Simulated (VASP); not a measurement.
Data:

```
LaS
1.0
    0.00000     2.93838     2.93838
    2.93838     0.00000     2.93838
    2.93838     2.93838     0.00000
La S
1 1
Direct
  0.00000   0.00000   0.00000
  0.50000   0.50000   0.50000
```

All values below come from PBE GGA, VASP's PBE PAW potentials (set 64) (plane waves; VASP). Run with 400 eV cut-off, Gaussian smearing of 0.050 eV, potentials La S.

Q: Predict the band gap (along the path) with the smallest direct gap where there is one.

A: 
| Property | Result |
|---|---|
| band gap (along the path) | none (metal, semimetal or under 0.01 eV) |

Total energies compare only between runs with the same potentials, cut-off and functional.

The structure was generated: LaS was put into the rock salt type (Fm-3m), which need not be its known phase. It was relaxed first, which changed the volume by -34 %. The electron count is odd and the run is not spin-polarised, which forces a metal.
